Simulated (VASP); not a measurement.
## Driving VASP from ASE on WS2 (Tungstenite)

Do ASE scripts that read WS2 (Tungstenite) from different structure formats give one answer, and do several routes find one equilibrium volume? All runs use LDA. Left out of this account: 1 further run (fields: a reference on another mesh). The start is a cell from a database of measured crystal structures.

Calculated with VASP 6.6.1; LDA; plane waves and PAW (W, S).

## 1. Starting point

It takes space group R3m (No. 160, trigonal). The conventional cell has a = 3.158 Å, b = 3.158 Å, c = 18.490 Å, α = 90.00°, β = 90.00°, γ = 120.00°. Nearest to W lie 6 S at 2.39 to 2.42 Å. S has 3 W at 2.39 Å nearest. Nearest to S lie 3 W at 2.42 Å. Farther neighbours and most contacts between anions are not listed.

## 2. A single point (LDA, through ASE)

A single point through ASE, with the structure read from a POSCAR.

The input, run.py:

```python
import numpy as np
from ase.calculators.vasp import Vasp
from ase.io import read
from ase.dft.bandgap import bandgap

atoms = read('structure.vasp')

calc = Vasp(
    xc='lda',
    pp='LDA',
    prec='Accurate',
    encut=400,
    ediff=1e-06,
    nelm=100,
    ismear=-1,
    sigma=0.05,
    lreal=False,
    algo='Normal',
    nbands=15,
    lasph=True,
    lorbit=11,
    lwave=False,
    lcharg=False,
    kpar=4,
    isif=2,
    pp_version='64',
    setups={'W': '', 'S': ''},
    kpts=(9, 9, 9),
    gamma=True,
    txt='vasp.out',
)
atoms.calc = calc

print("energy (eV):", round(atoms.get_potential_energy(), 6))
print("Fermi level (eV):", round(calc.get_fermi_level(), 4))
print("forces (eV/A):")
print(np.round(atoms.get_forces(), 4))
print("stress (GPa, Voigt, tension positive):", np.round(atoms.get_stress() * 160.21766, 3))
gap, p1, p2 = bandgap(calc, direct=False)
print("gap on the mesh (eV):", round(gap, 4))
```

The input, structure.vasp:

```
WS2
1.0
    3.1580000000      0.0000000000      0.0000000000
   -1.5790000000     -2.7349082252      0.0000000000
    0.0000000000      1.8232721501     -6.1633333333
W S
1 2
Direct
    0.0000000000      0.0000000000      0.0000000000
    0.7503000000      0.5006000000      0.2509000000
    0.5810000000      0.1620000000      0.7430000000
```

PAW data sets: W and S (LDA family, release 64).

The run is started by

```sh
$ export ASE_VASP_COMMAND="mpirun -np 4 vasp_std"
$ python run.py
```

The program printed:

```text
energy (eV): -26.316422
Fermi level (eV): 6.7524
forces (eV/A):
[[-0.      0.      0.589 ]
 [ 0.     -0.     -0.0134]
 [-0.     -0.     -0.5756]]
stress (GPa, Voigt, tension positive): [ 4.079  4.079  3.47   0.    -0.    -0.   ]
gap on the mesh (eV): 1.0837
```

Elapsed: 30 s, on 4 MPI ranks of AMD EPYC 7R43, shared host; peak memory 0.55 GiB; 1.8 min of CPU time.

The logs omit lines about the potential files and the build; timing stands in the text.

The INCAR that ASE wrote:

```
ENCUT = 400.000000
SIGMA = 0.050000
EDIFF = 1.00e-06
ALGO = Normal
PREC = Accurate
ISIF = 2
ISMEAR = -1
KPAR = 4
LORBIT = 11
NBANDS = 15
NELM = 100
LASPH = .TRUE.
LCHARG = .FALSE.
LWAVE = .FALSE.
LREAL = .FALSE.
```

ASE turned this into the KPOINTS:

```
KPOINTS created by Atomic Simulation Environment
0
Gamma
9 9 9
0 0 0
```

VASP's own log, vasp.out:

```text
[banner, memory and clock lines left out]
running    4 mpi-ranks, on    1 nodes
 distrk:  each k-point on    1 cores,    4 groups
 distr:  one band on    1 cores,    1 groups

 POSCAR found type information on POSCAR W S
 POSCAR found :  2 types and       3 ions
 LDA part: xc-table for (Slater(with rela. corr.)+CA(PZ))
 , standard interpolation
 POSCAR, INCAR and KPOINTS ok, starting setup
 FFT: planning ... GRIDC
 FFT: planning ... GRID_SOFT
 FFT: planning ... GRID
 WAVECAR not read
 entering main loop
       N       E                     dE             d eps       ncg     rms          rms(c)
DAV:   1     0.586209916849E+02    0.58621E+02   -0.69657E+03  2646   0.846E+02
DAV:   2    -0.236635657122E+02   -0.82285E+02   -0.77738E+02  3315   0.193E+02
DAV:   3    -0.276703331938E+02   -0.40068E+01   -0.39771E+01  3341   0.443E+01
DAV:   4    -0.277162327934E+02   -0.45900E-01   -0.45884E-01  3278   0.523E+00
DAV:   5    -0.277170874644E+02   -0.85467E-03   -0.85461E-03  3516   0.687E-01    0.283E+01
DAV:   6    -0.265456491698E+02    0.11714E+01   -0.30050E+00  3541   0.124E+01    0.121E+01
DAV:   7    -0.263842629989E+02    0.16139E+00   -0.91806E-01  2837   0.775E+00    0.671E+00
DAV:   8    -0.263187750861E+02    0.65488E-01   -0.14400E-01  3222   0.317E+00    0.940E-01
DAV:   9    -0.263172820995E+02    0.14930E-02   -0.16878E-02  3264   0.962E-01    0.482E-01
DAV:  10    -0.263164946006E+02    0.78750E-03   -0.56108E-03  3306   0.469E-01    0.174E-01
DAV:  11    -0.263164269052E+02    0.67695E-04   -0.58637E-04  3229   0.169E-01    0.554E-02
DAV:  12    -0.263164229777E+02    0.39275E-05   -0.15785E-05  3425   0.344E-02    0.377E-02
DAV:  13    -0.263164220979E+02    0.87985E-06   -0.11247E-05  3355   0.203E-02    0.803E-03
DAV:  14    -0.263164220707E+02    0.27186E-07   -0.70127E-07  2018   0.619E-03
   1 F= -.26316422E+02 E0= -.26316422E+02  d E =-.470824E-06
```

Parts of OUTCAR (step 2):

```text
ion  position               nearest neighbor table
   1  0.000  0.000  0.000-   2 2.39   2 2.39   2 2.39   3 2.42   3 2.42   3 2.42
   2  0.750  0.501  0.251-   1 2.39   1 2.39   1 2.39
   3  0.581  0.162  0.743-   1 2.42   1 2.42   1 2.42

  LATTYP: Found a trigonal (rhomboedric) cell.
 ALAT       =     6.4273633094
 COS(alpha) =     0.8792940837

 Subroutine GETGRP returns: Found  6 space group operations
 (whereof  6 operations were pure point group operations)

The static configuration has the point symmetry C_3v.

 Found     85 irreducible k-points:

   k-points           NKPTS =     85   k-points in BZ     NKDIM =     85   number of bands    NBANDS=     15

   dimension x,y,z NGX =    24 NGY =   24 NGZ =   42
   dimension x,y,z NGXF=    48 NGYF=   48 NGZF=   84

   ENCUT  =  400.0 eV  29.40 Ry    5.42 a.u.   5.15  5.15 10.48*2*pi/ulx,y,z

   NELECT =      18.0000    total number of electrons

 k-points in reciprocal lattice and weights: KPOINTS created by Atomic Simulation Env
   0.00000000  0.00000000  0.00000000       0.001
   0.11111111 -0.00000000  0.00000000       0.008
   0.22222222  0.00000000  0.00000000       0.008
   0.33333333  0.00000000  0.00000000       0.008
   0.44444444  0.00000000  0.00000000       0.008
   0.00000000  0.11111111  0.00000000       0.008
   0.11111111  0.11111111  0.00000000       0.016
   0.22222222  0.11111111  0.00000000       0.016
   0.33333333  0.11111111 -0.00000000       0.016
[...]
0.00000000  0.00000000  0.44444444       0.003
   0.11111111 -0.00000000  0.44444444       0.008

 average (electrostatic) potential at core
       1 -40.3230       2 -86.2226       3 -86.2099

 E-fermi :   6.7524

 k-point     1 :       0.0000    0.0000    0.0000
  band No.  band energies     occupation
    ...
      5       2.7502      2.00000
      6       4.0057      2.00000
      7       4.0057      2.00000
      8       4.7640      2.00000
      9       5.0474      2.00000
     10       8.4722      0.00000
     11       8.4722      0.00000
     12       8.8329      0.00000
     13       8.8329      0.00000
     14      11.0156      0.00000
    ...

 k-point     2 :       0.1111   -0.0000    0.0000
  band No.  band energies     occupation
    ...
      5       2.9562      2.00000
      6       3.3022      2.00000
      7       3.6923      2.00000
      8       4.8418      2.00000
      9       5.1659      2.00000
     10       8.1598      0.00000
     11       8.5061      0.00000
     12       8.5937      0.00000
     13       8.8954      0.00000
     14      11.9094      0.00000
    ...

 k-point     3 :       0.2222    0.0000    0.0000
  band No.  band energies     occupation
    ...
      5       2.2146      2.00000
      6       3.0324      2.00000
      7       3.5251      2.00000
      8       4.5321      2.00000
      9       4.8200      2.00000
     10       7.5881      0.00000
     11       8.3339      0.00000
     12       8.9599      0.00000
     13       9.5134      0.00000
     14      12.9381      0.00000
    ...

  Total       -1.3553787     -1.3553787     -1.1527586      0.0000000     -0.0000000      0.0000000
  in kB      -40.7944136    -40.7944136    -34.6959207      0.0000000     -0.0000000      0.0000000
  external PRESSURE =     -38.7615826 kB  Pullay stress =       0.0000000 kB

  energy-cutoff  :      400.00
  volume of cell :       53.23
      direct lattice vectors                 reciprocal lattice vectors
     3.158000000  0.000000000  0.000000000     0.316656111 -0.182821491 -0.054083288
    -1.579000000 -2.734908225  0.000000000     0.000000000 -0.365642982 -0.108166577
     0.000000000  1.823272150 -6.163333333     0.000000000  0.000000000 -0.162249865

 POSITION                                       TOTAL-FORCE (eV/Angst)
 -----------------------------------------------------------------------------------
      0.00000      0.00000      0.00000        -0.000000      0.000000      0.588978
      1.57900     -0.91164     -1.54638         0.000000     -0.000000     -0.013382
      1.57900      0.91164     -4.57936        -0.000000     -0.000000     -0.575596
 -----------------------------------------------------------------------------------
    total drift:                                0.000000      0.000004     -0.000251

  FREE ENERGIE OF THE ION-ELECTRON SYSTEM (eV)
  ---------------------------------------------------
  free  energy   TOTEN  =       -26.3164220707 eV

  energy  without entropy=      -26.3164215999  energy(sigma->0) =      -26.31642184

 total charge
# of ion       s       p       d       tot
------------------------------------------
    1        0.567   0.713   4.301   5.582
    2        1.357   2.357   0.000   3.715
    3        1.360   2.340   0.000   3.700
--------------------------------------------------
tot          3.285   5.411   4.301  12.996

[... 3 further parts left out ...]
```

The gap is read on the k-mesh alone, so it is an upper bound where the band edges lie off the mesh. At this level the cell is under a tension of 3.9 GPa, so at these settings it is away from equilibrium. The data set W keeps the semicore shell frozen, which is cheaper and a little less accurate.

This step gave:

| Item | Value |
| --- | --- |
| SCF cycles | 14 |
| electrons | 18 |
| bands | 15 |
| irreducible k-points | 85 |
| symmetry operations | 6 |
| free energy (TOTEN) | -26.32 eV |
| Fermi energy | 6.752 eV |
| pressure | -3.876 GPa |
| metallic | no |
| valence top at k | 0, 0, 0.4444 |
| conduction bottom at k | -0.3333, 0.1111, 0 |
| least direct gap at k | 0.3333, 0.3333, 0.1111 |
| gap on the k-mesh | 1.084 eV |
| least direct gap on the k-mesh | 1.885 eV |

Force by atom:

| atom | x (eV/Å) | y (eV/Å) | z (eV/Å) | size |
| --- | --- | --- | --- | --- |
| W1 | 0.000 | 0.000 | 0.589 | 0.589 |
| S2 | 0.000 | 0.000 | -0.013 | 0.013 |
| S3 | 0.000 | 0.000 | -0.576 | 0.576 |

The pressure is -3.88 GPa and the largest force 0.589 eV/Å, so the cell is not at a minimum at these settings.

## 3. Self-consistent run (LDA, through ASE)

System of this step: WS2 (Tungstenite). Symmetry: R3m, No. 160, trigonal system. The conventional cell has a = 3.158 Å, b = 3.158 Å, c = 18.490 Å, α = 90.00°, β = 90.00°, γ = 120.00°. Nearest to W lie 6 S at 2.39 to 2.42 Å. Nearest to S lie 3 W at 2.39 Å. Nearest to S lie 3 W at 2.42 Å. Farther neighbours and most contacts between anions are not listed.

The single point through ASE, with the structure read from a CIF with its space group. The file expands to the conventional cell of 9 atoms, on a 7×7×1 mesh.

run.py, as its differences from that of step 2:

```diff
@@ -5,3 +5,3 @@
 
-atoms = read('structure.vasp')
+atoms = read('WS2.cif')
 
@@ -18,3 +18,3 @@
     algo='Normal',
-    nbands=15,
+    nbands=36,
     lasph=True,
@@ -27,3 +27,3 @@
     setups={'W': '', 'S': ''},
-    kpts=(9, 9, 9),
+    kpts=(7, 7, 1),
     gamma=True,
```

The input, WS2.cif:

```cif
data_WS2
_cell_length_a 3.15800000
_cell_length_b 3.15800000
_cell_length_c 18.49000000
_cell_angle_alpha 90.00000000
_cell_angle_beta 90.00000000
_cell_angle_gamma 120.00000000
_space_group_name_H-M_alt 'R3m'
_space_group_name_Hall 'R 3 -2"'
_space_group_IT_number 160
loop_
_space_group_symop_operation_xyz
'x,y,z'
'-y,x-y,z'
'-x+y,-x,z'
'-y,-x,z'
'-x+y,y,z'
'x,x-y,z'
'x+2/3,y+1/3,z+1/3'
'-y+2/3,x-y+1/3,z+1/3'
'-x+y+2/3,-x+1/3,z+1/3'
'-y+2/3,-x+1/3,z+1/3'
'-x+y+2/3,y+1/3,z+1/3'
'x+2/3,x-y+1/3,z+1/3'
'x+1/3,y+2/3,z+2/3'
'-y+1/3,x-y+2/3,z+2/3'
'-x+y+1/3,-x+2/3,z+2/3'
'-y+1/3,-x+2/3,z+2/3'
'-x+y+1/3,y+2/3,z+2/3'
'x+1/3,x-y+2/3,z+2/3'
loop_
_atom_site_label
_atom_site_type_symbol
_atom_site_symmetry_multiplicity
_atom_site_Wyckoff_symbol
_atom_site_fract_x
_atom_site_fract_y
_atom_site_fract_z
_atom_site_occupancy
W1 W 3 a 0.0000000000 0.0000000000 0.0000000000 1
S1 S 3 a 0.6666666667 0.3333333333 0.0836333333 1
S2 S 3 a 0.3333333333 0.6666666667 0.2476666667 1
```

The program printed:

```text
energy (eV): -78.95068
Fermi level (eV): 6.7156
forces (eV/A):
[[-0.      0.     -0.5898]
 [-0.     -0.     -0.5898]
 [-0.     -0.     -0.5898]
 [ 0.     -0.      0.0117]
 [ 0.      0.      0.0117]
 [ 0.     -0.      0.0117]
 [-0.      0.      0.5781]
 [ 0.      0.      0.5781]
 [-0.      0.      0.5781]]
stress (GPa, Voigt, tension positive): [4.081 4.081 3.463 0.    0.    0.   ]
gap on the mesh (eV): 1.1976
```

Run time: 22 s. Hardware: 4 MPI ranks; peak memory 0.69 GiB.

ASE turned this into the INCAR:

```
ENCUT = 400.000000
SIGMA = 0.050000
EDIFF = 1.00e-06
ALGO = Normal
PREC = Accurate
ISIF = 2
ISMEAR = -1
KPAR = 4
LORBIT = 11
NBANDS = 36
NELM = 100
LASPH = .TRUE.
LCHARG = .FALSE.
LWAVE = .FALSE.
LREAL = .FALSE.
```

The KPOINTS that ASE wrote:

```
KPOINTS created by Atomic Simulation Environment
0
Gamma
7 7 1
0 0 0
```

vasp.out:

```text
[banner, memory and clock lines left out]
running    4 mpi-ranks, on    1 nodes
 distrk:  each k-point on    1 cores,    4 groups
 distr:  one band on    1 cores,    1 groups

 POSCAR found type information on POSCAR W S
 POSCAR found :  2 types and       9 ions
 LDA part: xc-table for (Slater(with rela. corr.)+CA(PZ))
 , standard interpolation
 POSCAR, INCAR and KPOINTS ok, starting setup
 FFT: planning ... GRIDC
 FFT: planning ... GRID_SOFT
 FFT: planning ... GRID
 WAVECAR not read
 entering main loop
       N       E                     dE             d eps       ncg     rms          rms(c)
DAV:   1     0.219788226382E+03    0.21979E+03   -0.20815E+04   584   0.108E+03
DAV:   2    -0.640482208738E+02   -0.28384E+03   -0.27368E+03   764   0.241E+02
DAV:   3    -0.826950389445E+02   -0.18647E+02   -0.18464E+02   752   0.616E+01
DAV:   4    -0.831426223468E+02   -0.44758E+00   -0.44559E+00   800   0.999E+00
DAV:   5    -0.831535701264E+02   -0.10948E-01   -0.10935E-01   756   0.153E+00    0.490E+01
DAV:   6    -0.796363980797E+02    0.35172E+01   -0.15501E+01   812   0.155E+01    0.218E+01
DAV:   7    -0.792113010465E+02    0.42510E+00   -0.55613E+00   804   0.108E+01    0.105E+01
DAV:   8    -0.789592380223E+02    0.25206E+00   -0.82955E-01   800   0.456E+00    0.165E+00
DAV:   9    -0.789535417468E+02    0.56963E-02   -0.98704E-02   824   0.143E+00    0.544E-01
DAV:  10    -0.789510965762E+02    0.24452E-02   -0.20051E-02   808   0.641E-01    0.486E-01
DAV:  11    -0.789508530803E+02    0.24350E-03   -0.41694E-03   820   0.302E-01    0.108E-01
DAV:  12    -0.789506861632E+02    0.16692E-03   -0.71592E-04   812   0.136E-01    0.621E-02
DAV:  13    -0.789506887367E+02   -0.25735E-05   -0.40261E-05   772   0.307E-02    0.347E-02
DAV:  14    -0.789506811159E+02    0.76208E-05   -0.35274E-05   796   0.253E-02    0.171E-02
DAV:  15    -0.789506807833E+02    0.33255E-06   -0.65176E-06   684   0.114E-02
   1 F= -.78950681E+02 E0= -.78950680E+02  d E =-.119097E-05
```

Parts of OUTCAR (step 3):

```text
  LATTYP: Found a hexagonal cell.
 ALAT       =     3.1580000000
 C/A-ratio  =     5.8549715009

The static configuration has the point symmetry C_3v.

 Found      8 irreducible k-points:

   k-points           NKPTS =      8   k-points in BZ     NKDIM =      8   number of bands    NBANDS=     36

   dimension x,y,z NGX =    24 NGY =   24 NGZ =  126
   dimension x,y,z NGXF=    48 NGYF=   48 NGZF=  252

   ENCUT  =  400.0 eV  29.40 Ry    5.42 a.u.   5.15  5.15 30.15*2*pi/ulx,y,z

   NELECT =      54.0000    total number of electrons

 E-fermi :   6.7156

 k-point     1 :       0.0000    0.0000    0.0000
  band No.  band energies     occupation
    ...
     23       4.0299      2.00000
     24       4.7643      2.00000
     25       5.0478      2.00000
     26       6.1454      1.99998
     27       6.1454      1.99998
     28       8.4724      0.00000
     29       8.4729      0.00000
     30       8.5452      0.00000
     31       8.5453      0.00000
     32       8.5456      0.00000
    ...

 k-point     2 :       0.1429   -0.0000    0.0000
  band No.  band energies     occupation
    ...
     23       4.1015      2.00000
     24       4.8708      2.00000
     25       5.0754      2.00000
     26       5.5997      2.00000
     27       5.6299      2.00000
     28       7.9218      0.00000
     29       8.2333      0.00000
     30       8.2770      0.00000
     31       8.3400      0.00000
     32       8.4698      0.00000
    ...

  Total       -4.0679644     -4.0679644     -3.4513044     -0.0000000      0.0000000     -0.0000000
  in kB      -40.8127570    -40.8127570    -34.6259785     -0.0000000      0.0000000     -0.0000000
  external PRESSURE =     -38.7504975 kB  Pullay stress =       0.0000000 kB

  energy-cutoff  :      400.00
  volume of cell :      159.70
      direct lattice vectors                 reciprocal lattice vectors
     3.158000000  0.000000000  0.000000000     0.316656111  0.182821491  0.000000000
    -1.579000000  2.734908225  0.000000000     0.000000000  0.365642982  0.000000000
     0.000000000  0.000000000 18.490000000     0.000000000  0.000000000  0.054083288

 POSITION                                       TOTAL-FORCE (eV/Angst)
 -----------------------------------------------------------------------------------
      0.00000      0.00000      0.00000        -0.000000      0.000000     -0.589846
      1.57900      0.91164      6.16333        -0.000000     -0.000000     -0.589846
      0.00000      1.82327     12.32667        -0.000000     -0.000000     -0.589846
      1.57900      0.91164      1.54638         0.000000     -0.000000      0.011718
      0.00000      1.82327      7.70971         0.000000      0.000000      0.011718
     -1.57900      2.73491     13.87305         0.000000     -0.000000      0.011718
     -0.00000      1.82327      4.57936        -0.000000      0.000000      0.578128
      3.15800      0.00000     10.74269         0.000000      0.000000      0.578128
      1.57900      0.91164     16.90602        -0.000000      0.000000      0.578128
 -----------------------------------------------------------------------------------
    total drift:                               -0.000000     -0.000000      0.000845

  FREE ENERGIE OF THE ION-ELECTRON SYSTEM (eV)
  ---------------------------------------------------
  free  energy   TOTEN  =       -78.9506807833 eV

  energy  without entropy=      -78.9506795924  energy(sigma->0) =      -78.95068019

 total charge
# of ion       s       p       d       tot
------------------------------------------
    1        0.568   0.713   4.301   5.582
    2        0.568   0.713   4.301   5.582
    3        0.568   0.713   4.301   5.582
    4        1.357   2.358   0.000   3.715
    5        1.357   2.358   0.000   3.715
    6        1.357   2.358   0.000   3.715
    7        1.360   2.340   0.000   3.700
    8        1.360   2.340   0.000   3.700
    9        1.360   2.340   0.000   3.700
--------------------------------------------------
tot          9.854  16.232  12.902  38.989

[... 1 part as in an earlier step ...]

[... 7 further parts left out ...]
```

A gap read on the k-mesh alone can miss the band edges.

This step gave:

* SCF cycles: 15
* electrons: 54
* bands: 36
* irreducible k-points: 8
* free energy (TOTEN): -78.9507 eV
* Fermi energy: 6.716 eV
* pressure: -3.875 GPa
* valence top at k: 0, 0, 0
* conduction bottom at k: 0.1429, 0.1429, 0
* least direct gap at k: 0.1429, 0, 0
* gap on the k-mesh: 1.198 eV
* least direct gap on the k-mesh: 2.292 eV

Force by atom:

| atom | x (eV/Å) | y (eV/Å) | z (eV/Å) | size |
| --- | --- | --- | --- | --- |
| W1 | 0.000 | 0.000 | -0.590 | 0.590 |
| W2 | 0.000 | 0.000 | -0.590 | 0.590 |
| W3 | 0.000 | 0.000 | -0.590 | 0.590 |
| S4 | 0.000 | 0.000 | 0.012 | 0.012 |
| S5 | 0.000 | 0.000 | 0.012 | 0.012 |
| S6 | 0.000 | 0.000 | 0.012 | 0.012 |
| S7 | 0.000 | 0.000 | 0.578 | 0.578 |
| S8 | 0.000 | 0.000 | 0.578 | 0.578 |
| S9 | 0.000 | 0.000 | 0.578 | 0.578 |

The energy lies -0.16 meV an atom from the first script, since this cell and mesh sample the zone at other points.

(Continued in part 2 of 3.)

[Lines on the potential files, build, host, timing and source positions are cut from VASP's logs without a mark.]

[Logs are printed without paths, hosts, clocks, repeated set-up lines and the standing remarks that a program may print on its own settings, such as how far it seeks lower states.]

[Hosts, paths, dates, database ids (printed as entryN), source tags and the programs' standing remarks are cut or masked in the printed files.]

[A measured line is paired with the nearest computed mode of its activity, which favours agreement.]

[In band tables of VASP the shares of atoms and orbitals are scaled to a sum of 1 inside the atoms' spheres.]
